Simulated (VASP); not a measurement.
All values below come from PBEsol GGA, VASP's PBE PAW potentials (set 64) (plane waves; VASP).

The input files of a VASP run:

File POSCAR:
```
Cd4S2Te2
1
    0.0000000000     3.0715090634     3.0715090634
    3.0715090634     0.0000000000     3.0715090634
   12.3209262783    12.3209262783    -0.0348900245
Cd Te S
4 2 2
Direct
  0.0342866298   0.0342866298   0.9742850276
  0.0017306507   0.0017306507   0.2487020119
  0.9669720881   0.9669720881   0.5247709340
  0.9995812473   0.9995812473   0.7503140645
  0.2616624609   0.2616624609   0.0537531543
  0.2296702955   0.2296702955   0.3277472784
  0.2366932811   0.2366932811   0.5724800392
  0.2694033468   0.2694033468   0.7979474899
```

**INCAR**
```
SYSTEM  =  Cd4S2Te2
PREC  =  Accurate; ENCUT  =  400; LREAL  =  .FALSE.
LASPH  =  .TRUE.; ICHARG  =  11
EDIFF  =  1E-7; NELM  =  100; ALGO  =  Normal
LMAXMIX  =  4
ISMEAR  =  0; SIGMA  =  0.05
GGA  =  PS
LWAVE  =  .FALSE.; LCHARG  =  .FALSE.; LORBIT  =  11
```

KPOINTS:
```
k-points along high-symmetry lines
12
Line-mode
Reciprocal
  0.000000   0.000000   0.000000 ! GAMMA
  0.000000   0.000000  -0.500000 ! T

  0.000000   0.000000  -0.500000 ! T
 -0.328125   0.328125  -0.500000 ! H_2

 -0.343750   0.328125  -0.187500 ! H_0
  0.000000   0.500000   0.500000 ! L

  0.000000   0.500000   0.500000 ! L
  0.000000   0.000000   0.000000 ! GAMMA

  0.000000   0.000000   0.000000 ! GAMMA
 -0.335938   0.335938   0.000000 ! S_0

 -0.335937   0.328125  -0.343750 ! S_2
 -0.500000   0.000000  -1.000000 ! F

 -0.500000   0.000000  -1.000000 ! F
  0.000000   0.000000   0.000000 ! GAMMA
```

POTCAR, in this order: Cd Te S (PBE.64 set). Program: vasp_std. Read from the step before: CHGCAR.

Output

**OSZICAR**
```
       N       E                     dE             d eps       ncg     rms          rms(c)
DAV:   1     0.426906781047E+03    0.42691E+03   -0.29370E+04  7232   0.121E+03
DAV:   2     0.514509786535E+01   -0.42176E+03   -0.41413E+03  8094   0.328E+02
DAV:   3    -0.198854422956E+02   -0.25031E+02   -0.24856E+02  8505   0.775E+01
DAV:   4    -0.202820093992E+02   -0.39657E+00   -0.39546E+00  8746   0.863E+00
DAV:   5    -0.202883660688E+02   -0.63567E-02   -0.63546E-02  8455   0.101E+00
DAV:   6    -0.202885421730E+02   -0.17610E-03   -0.17608E-03  8828   0.153E-01
DAV:   7    -0.202885492453E+02   -0.70724E-05   -0.70720E-05  8538   0.254E-02
DAV:   8    -0.202885495184E+02   -0.27304E-06   -0.27313E-06  7409   0.464E-03
DAV:   9    -0.202885495337E+02   -0.15346E-07   -0.15221E-07  5789   0.106E-03
   1 F= -.20288550E+02 E0= -.20284748E+02  d E =-.760343E-02
```

File OUTCAR:
```
 val. band max:        2.4424119284   @ k =   0.0000   0.0000  -0.0909

 cond. band min:       2.5154974705   @ k =   0.0000   0.0000  -0.1364



 k-point     1 :       0.0000    0.0000    0.0000
  band No.  band energies     occupation
      1     -10.6721      2.00000
      2     -10.4310      2.00000
      3      -9.0814      2.00000
      4      -8.8601      2.00000
      5      -6.2447      2.00000
      6      -6.2447      2.00000
      7      -6.2004      2.00000
      8      -6.1817      2.00000
      9      -6.1817      2.00000
     10      -6.0618      2.00000
     11      -6.0617      2.00000
     12      -6.0305      2.00000
     13      -6.0304      2.00000
     14      -5.9840      2.00000
     15      -5.9684      2.00000
     16      -5.8762      2.00000
     17      -5.8762      2.00000
     18      -5.8490      2.00000
     19      -5.8490      2.00000
     20      -5.7953      2.00000
     21      -5.7953      2.00000
     22      -5.7796      2.00000
     23      -5.7796      2.00000
     24      -5.4946      2.00000
     25      -2.6798      2.00000
     26      -0.9323      2.00000
     27      -0.9155      2.00000
     28       0.5279      2.00000
     29       0.5279      2.00000
     30       0.9221      2.00000
     31       0.9221      2.00000
     32       1.6379      2.00000
     33       2.0370      2.00000
     34       2.0371      2.00000
     35       2.3713      1.98344
     36       2.4274      1.58169
     37       2.4274      1.58115
     38       3.5614      0.00000
     39       4.5179      0.00000
     40       4.9019      0.00000
     41       6.7955      0.00000
     42       7.3060      0.00000
     43       7.3075      0.00000

 k-point     2 :       0.0000    0.0000   -0.0455
  band No.  band energies     occupation
      1     -10.6721      2.00000
      2     -10.4310      2.00000
      3      -9.0814      2.00000
      4      -8.8600      2.00000
      5      -6.2447      2.00000
      6      -6.2447      2.00000
...
```

The density is held fixed in this step, so its total energy and stress have no physical meaning. The two band edges printed in OUTCAR don't bound a gap: with 72 electrons, 36 bands would be full, but band 37 is partly filled near Γ, so the gap is zero at this level. PBEsol underestimates gaps, and CdS and CdTe are both semiconductors, so this metallic result shouldn't be taken as the material's nature. Unless said otherwise, spin-orbit coupling is left out, though it shifts the bands of the heavy elements here.

The structure was generated: Cd4S2Te2 was put into an ordered model structure (R3m), which need not be its known phase. It was relaxed first.
